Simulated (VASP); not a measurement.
# TbSe2 (Fm-3m) in VASP: a series of runs, part 2 of 2

VASP 6.6.1. The steps go on from the part before.

## 4. Single point, PBE+U, collinear spin, twin_end start

This run uses another cell than the first one, of 28.30 Å³/atom, 1.040 times its volume.

Input file INCAR:

```
PREC     = Accurate       # precision mode
ENCUT    = 520            # plane-wave cutoff, eV
EDIFF    = 1E-6           # SCF threshold, eV
ISMEAR   = 0              # smearing method
SIGMA    = 0.05           # smearing width, eV
LREAL    = F              # projectors in reciprocal space
LASPH    = T              # aspherical terms in the spheres
NELM     = 150            # most SCF steps
ALGO     = Normal         # electronic algorithm
ISIF     = 2              # what is computed and relaxed
LWAVE    = F              # write WAVECAR
LCHARG   = F              # write CHGCAR
ISPIN    = 2              # spin polarisation
MAGMOM   = 6.63 -0.05 -0.05 # initial moments
LORBIT   = 11             # projections on sites
LMAXMIX  = 6              # l up to which the mixer works
LDAU     = T              # DFT+U
LDAUTYPE = 2            
LDAUL    = 3 -1           # shell
LDAUU    = 6 0            # U, eV
LDAUJ    = 0 0          
LDAUPRINT= 1            
GGA      = PE             # functional
NBANDS   = 26             # bands
```

Input file KPOINTS:

```
regular mesh
0
Gamma
  8 8 8
```

Input file POSCAR:

```
TbSe2
1.0
    0.0000000000      3.4883754135      3.4883754135
    3.4883754135      0.0000000000      3.4883754135
    3.4883754135      3.4883754135      0.0000000000
Tb Se
1 2
Direct
    0.0000000000      0.0000000000      0.0000000000
    0.2500000000      0.2500000000      0.2500000000
    0.7500000000      0.7500000000      0.7500000000
```

Potentials or basis: VASP PAW PBE potentials, release 64 (Tb, Se).

On the command line:

```sh
$ cat potpaw_PBE.64/Tb/POTCAR potpaw_PBE.64/Se/POTCAR > POTCAR
$ mpirun -np 1 vasp_std > vasp.out
```

OUTCAR:

```text
PREC = Accurate
   ENCUT = 520
   EDIFF = 1E-6
   ISMEAR = 0
   LREAL = F
   LASPH = T
   NELM = 150
   ISIF = 2
   ISPIN = 2
   LORBIT = 11
   GGA = PE

 ion  position               nearest neighbor table
   1  0.000  0.000  0.000-   3 3.02   3 3.02   3 3.02   2 3.02   3 3.02   2 3.02   2 3.02   2 3.02

   2  0.250  0.250  0.250-   1 3.02   1 3.02   1 3.02   1 3.02
   3  0.750  0.750  0.750-   1 3.02   1 3.02   1 3.02   1 3.02

  LATTYP: Found a face centered cubic cell.
 ALAT       =     6.9767508270

  Lattice vectors:

 A1 = (   0.0000000000,   3.4883754135,   3.4883754135)
 A2 = (   3.4883754135,   0.0000000000,   3.4883754135)
 A3 = (   3.4883754135,   3.4883754135,   0.0000000000)

Analysis of symmetry for initial positions (statically):
=====================================================================
 Subroutine PRICEL returns:
 Original cell was already a primitive cell.

 Routine SETGRP: Setting up the symmetry group for a
[... 245 lines left out ...]
      4     -21.0246      1.00000
      5     -10.4858      1.00000
      6      -8.6244      1.00000
[... 1385 lines left out ...]
     25       9.3396      0.00000
     26       9.8560      0.00000

 [... further k-points ...]
[... 5 lines left out ...]
  --------------------------------------------------------------------------------------
  -------------------------------------------------------------------------------------
  Total       -1.3612777     -1.3612777     -1.3612777      0.0000000      0.0000000      0.0000000
  in kB      -25.6896198    -25.6896198    -25.6896198      0.0000000      0.0000000      0.0000000
  external PRESSURE =     -25.6896198 kB  Pullay stress =       0.0000000 kB

 VOLUME and BASIS-vectors are now :
 -----------------------------------------------------------------------------
  energy-cutoff  :      520.00
  volume of cell :       84.90
      direct lattice vectors                 reciprocal lattice vectors
     0.000000000  3.488375414  3.488375414    -0.143333197  0.143333197  0.143333197
     3.488375414  0.000000000  3.488375414     0.143333197 -0.143333197  0.143333197
     3.488375414  3.488375414  0.000000000     0.143333197  0.143333197 -0.143333197

 POSITION                                       TOTAL-FORCE (eV/Angst)
 -----------------------------------------------------------------------------------
      0.00000      0.00000      0.00000        -0.000000     -0.000000     -0.000000
      1.74419      1.74419      1.74419         0.000000      0.000000      0.000000
      5.23256      5.23256      5.23256        -0.000000     -0.000000     -0.000000
 -----------------------------------------------------------------------------------
    total drift:                               -0.000000      0.000000      0.000000

  FREE ENERGIE OF THE ION-ELECTRON SYSTEM (eV)
  ---------------------------------------------------
  free  energy   TOTEN  =       -17.9760019016 eV

  energy  without entropy=      -17.9432377085  energy(sigma->0) =      -17.95961981

 total charge

# of ion       s       p       d       f       tot
--------------------------------------------------
    1        2.034   5.639   0.492   7.898  16.064
    2        1.464   2.340   0.016   0.000   3.821
    3        1.464   2.340   0.016   0.000   3.821
--------------------------------------------------
tot          4.963  10.319   0.525   7.898  23.705

 magnetization (x)

# of ion       s       p       d       f       tot
--------------------------------------------------
    1       -0.003  -0.058   0.056   6.003   5.998
    2       -0.000   0.003   0.000   0.000   0.003
    3       -0.000   0.003   0.000   0.000   0.003
--------------------------------------------------
tot         -0.004  -0.052   0.057   6.003   6.004
```

OSZICAR:

```text
N       E                     dE             d eps       ncg     rms          rms(c)
DAV:   1     0.211459748431E+03    0.21146E+03   -0.11716E+04  4280   0.490E+03
DAV:   2     0.220135098757E+02   -0.18945E+03   -0.16072E+03  4144   0.517E+02
[... 13 lines left out ...]
DAV: 109    -0.179760176394E+02   -0.33591E-04   -0.13869E-03  3904   0.339E-01    0.264E-01
DAV: 110    -0.179760213039E+02   -0.36645E-05   -0.69764E-04  4444   0.229E-01    0.302E-01
DAV: 111    -0.179760043565E+02    0.16947E-04   -0.23348E-04  3590   0.167E-01    0.265E-01
DAV: 112    -0.179760026038E+02    0.17526E-05   -0.69688E-05  3936   0.868E-02    0.351E-01
DAV: 113    -0.179760014013E+02    0.12025E-05   -0.13984E-05  4248   0.398E-02    0.437E-01
DAV: 114    -0.179760019016E+02   -0.50031E-06   -0.58937E-07  2192   0.549E-03
   1 F= -.17976002E+02 E0= -.17959620E+02  d E =-.327642E-01  mag=     6.1777
```

It took 14 min on 1 thread of Intel Xeon Platinum 8488C (Sapphire Rapids), shared host; peak memory 0.37 GiB.

What came out:

```
Free energy                                           : -17.9760 eV
Pressure                                              : -2.6 GPa
Band gap on the k mesh                                : none (metal or under the smearing width)
Net moment                                            : 6.18 μB per cell
Site moments                                          : Tb +6.00; Se +0.00 μB
Valence electrons inside the program's atomic spheres : Tb 16.06; Se 3.82
```

Levels at points of the mesh, in eV from the Fermi level:
Spin up:
```
           k point  band 16  band 17  band 18  band 19  band 20  band 21  band 22  band 23
(0.00, 0.00, 0.00)    -3.24     0.15     0.15     0.15     2.12     2.12     3.91     5.95
(0.50, 0.00, 0.00)    -2.26    -1.68    -1.33    -1.33     2.59     2.59     3.69     5.78
(0.50, 0.50, 0.00)    -2.74    -0.47    -0.47     1.01     1.82     3.12     3.66     4.73
```
Spin down:
```
           k point  band 8  band 9  band 10  band 11  band 12  band 13  band 14  band 15  band 16  band 17
(0.00, 0.00, 0.00)   -3.14   -3.14     0.00     0.00     0.00     0.05     0.05     0.05     2.29     2.31
(0.50, 0.00, 0.00)   -2.38   -2.13    -1.70    -1.36    -1.36     0.00     0.08     0.08     2.08     2.16
(0.50, 0.50, 0.00)   -2.70   -2.70    -0.31    -0.31    -0.04     0.04     0.04     0.72     2.11     2.11
```

Eigenvalues of the final occupation matrices:
```csv
site,spin,trace,eigenvalues
site 1 f,1,6.96,0.99 0.99 0.99 0.99 0.99 0.99 0.99
site 1 f,2,0.95,0.01 0.01 0.01 0.02 0.30 0.30 0.30
```

Caveat: the magnetic or orbital state may not be the lowest; spin-orbit coupling is left out, which moves the levels of the heavy elements. The state reached can hang on the start; a lower one may exist.

## 5. Summary

| spin | cell | gap on the mesh (eV) | pressure (GPa) | moment (μB) |
| --- | --- | --- | --- | --- |
| collinear, typed start | Fm-3m, 27.21 Å³/atom | none | -1.3 | 6.39 |
| collinear, typed start | Fm-3m, 23.14 Å³/atom | none | 11.7 | 0.01 |
| collinear, twin_end start | Fm-3m, 28.3 Å³/atom | none | -2.6 | 6.18 |

Alike in all rows: task single point; level PBE+U; potentials or basis VASP PAW PBE potentials, release 64 (Tb, Se); Tb f U = 6.0 eV; k mesh 8 × 8 × 8; cutoff (eV) 520; smearing gaussian 0.05 eV.

Every run on the cell as given and a fine mesh finds a metal.

Caveats: the magnetic or orbital state may not be the lowest; spin-orbit coupling is left out, which moves the levels of the heavy elements; the moment fell far below its start of 7 μB, so a state of higher moment may lie lower in energy (some runs).

Total energies depend on the potentials used, so only differences within one code and one set of settings carry meaning.
